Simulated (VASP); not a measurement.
These are PW91 GGA, VASP's PBE PAW potentials (set 64) (plane waves; VASP) values and carry that method's errors.

The input files of a VASP run:

### POSCAR
```
TiSe2
1
    1.7693715447    -3.0646414833     0.0000000000
    1.7693715447     3.0646414833    -0.0000000000
   -0.0000000000     0.0000000000     6.7647938438
Ti Se
1 2
Direct
  0.0000000000   0.0000000000   0.0000000000
  0.3333330000   0.6666670000   0.2288936846
  0.6666670000   0.3333330000   0.7711063154
```

KPOINTS:
```
Regular mesh
0
Gamma
9 9 4
```

**INCAR**
```
EDIFFG = -0.02   ! ionic stop
GGA = 91   ! PW91
LWAVE = .FALSE.
LASPH = .TRUE.
LREAL = .FALSE.
NELM = 100   ! most electronic steps
LCHARG = .FALSE.
PREC = Accurate
ISMEAR = 1
NSW = 60
SIGMA = 0.1   ! width (eV)
ENCUT = 520   ! plane-wave cut-off (eV)
LMAXMIX = 4
ALGO = Normal   ! blocked Davidson
EDIFF = 1E-6
SYSTEM = TiSe2
IBRION = 2   ! conjugate gradients
ISIF = 3
```

POTCAR, in this order: Ti_sv Se (PBE.64 set). Program: vasp_std.

Question: What will the output report for the number of irreducible k-points (NKPTS), largest plane-wave count, number of space-group operations, FFT grid (NGX, NGY, NGZ)?

Answer: 
```json
{
 "number of irreducible k-points (NKPTS)": "43",
 "largest_plane_wave_count": "2006",
 "number_of_space_group_operations": "12",
 "FFT grid (NGX, NGY, NGZ)": "28 × 28 × 50"
}
```

The compound is TiSe2 in the 1T layered structure. This run relaxes it. Symmetry was kept, so distortions that lower it aren't found. The start is the result of an earlier pass.
